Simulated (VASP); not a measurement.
Elastic constants (GPa) of a crystal from PBEsol GGA, VASP's PBE PAW potentials (set 64) (VASP):

```tsv
	xx	yy	zz	yz	xz	xy
xx	67.4	12.8	12.8	0.0	0.0	0.0
yy	12.8	67.4	12.8	0.0	0.0	0.0
zz	12.8	12.8	67.4	0.0	0.0	0.0
yz	0.0	0.0	0.0	9.0	0.0	0.0
xz	0.0	0.0	0.0	0.0	9.0	0.0
xy	0.0	0.0	0.0	0.0	0.0	9.0
```

**Question.** Work out the Voigt, Reuss and Hill moduli, Young's modulus and Poisson's ratio.

**Answer.** All eigenvalues are positive (smallest 9.0 GPa), so the crystal is stable. K_V = (C11+C22+C33+2(C12+C13+C23))/9 = (202.2 + 2×38.4)/9 = 31.0 GPa; G_V = (202.2 − 38.4 + 3×27.0)/15 = 16.3 GPa. From the compliances, K_R = 31.0 GPa and G_R = 12.3 GPa. Hill: K = 31.0 GPa, G = 14.3 GPa, E = 9KG/(3K+G) = 37.2 GPa, ν = (3K−2G)/(2(3K+G)) = 0.300. K/G = 2.17, above Pugh's 1.75; universal anisotropy A^U = 1.64.

**Question.** With a density of 2.45 g/cm³, what are the mean sound speeds?

**Answer.** v_l = √((K+4G/3)/ρ) = 4.53 km/s and v_t = √(G/ρ) = 2.42 km/s. The crystal is K₂O (antifluorite), cubic.

The compound is K2O in the antifluorite structure. It was relaxed first.
